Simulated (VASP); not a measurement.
Here is a VASP 6.6.1 calculation.

File INCAR:

```
ALGO = Normal ; EDIFF = 1E-6
EDIFFG = -0.01 ; ENCUT = 600
IBRION = 2 ; ISIF = 3
ISMEAR = 1 ; KPAR = 4
LASPH = True ; LCHARG = False
LREAL = False ; LWAVE = False
NELM = 100 ; NSW = 40
PREC = Accurate ; SIGMA = 0.2
```

File KPOINTS:

```
k-points
0
Gamma
  10 10 10
```

The input POSCAR:

```
Ta3NO3
1.0
    4.4000000000      0.0000000000      0.0000000000
    0.0000000000      4.4000000000      0.0000000000
    0.0000000000      0.0000000000      4.4000000000
Ta N O
3 1 3
Direct
    0.0000000000      0.5000000000      0.5000000000
    0.5000000000      0.0000000000      0.5000000000
    0.5000000000      0.5000000000      0.0000000000
    0.5000000000      0.5000000000      0.5000000000
    0.5000000000      0.0000000000      0.0000000000
    0.0000000000      0.5000000000      0.0000000000
    0.0000000000      0.0000000000      0.5000000000
```

Potentials or basis: VASP PAW LDA potentials, release 64 (Ta_pv, N, O).

The run is started by

```sh
$ cat potpaw_LDA.64/Ta_pv/POTCAR potpaw_LDA.64/N/POTCAR potpaw_LDA.64/O/POTCAR > POTCAR
$ mpirun -np 4 vasp_std > vasp.out
```

(1) What does it give for the space group after relaxing (to 0.05 Å)?

(2) Estimate the band gap on the k mesh.

Results:

(1) Pm-3m (No. 221).

(2) none (metal or under the smearing width).

Timing: the LDA cell relaxation behind this (7 atoms in its input) took 2.6 min of wall time on 4 MPI ranks of Intel Xeon Platinum 8488C (Sapphire Rapids). The host was shared, so the time is rough.
